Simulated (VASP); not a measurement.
SrZn₂As₂ (space group P-3m1): the formation energy from VASP (plane waves, PAW) at several levels of theory. The references are the elements' solids at the same level; no temperature or zero-point terms are added.   In the r2SCAN reference for arsenic the layers moved far apart (hexagonal c = 14.98 Å, against 10.08 Å with PBEsol) and a gap of 0.41 eV opened, though real arsenic is a semimetal. The r2SCAN formation energy rests on this structure, so its difference from PBEsol isn't purely one of functional for the same phases.

```json
[
 {"level": "PBEsol", "formation energy (eV/atom)": "-0.655"},
 {"level": "r2SCAN", "formation energy (eV/atom)": "-0.815"}
]
```

The cell of the PBEsol run:

```
CELL_PARAMETERS angstrom
      4.18612     0.00000     0.00000
     -2.09306     3.62529     0.00000
      0.00000     0.00000     7.17967
ATOMIC_POSITIONS crystal
  Sr 0.00000 0.00000 0.00000
  Zn 0.66667 0.33333 0.37082
  Zn 0.33333 0.66667 0.62918
  As 0.66667 0.33333 0.73017
  As 0.33333 0.66667 0.26983
```

Only levels that ran to the end are used. Left out are those held back, those with too coarse a band path, GW runs whose mesh misses a band edge, hybrids' fits of cells that aren't cubic and levels without matching references; a question may draw on a part of the rest.
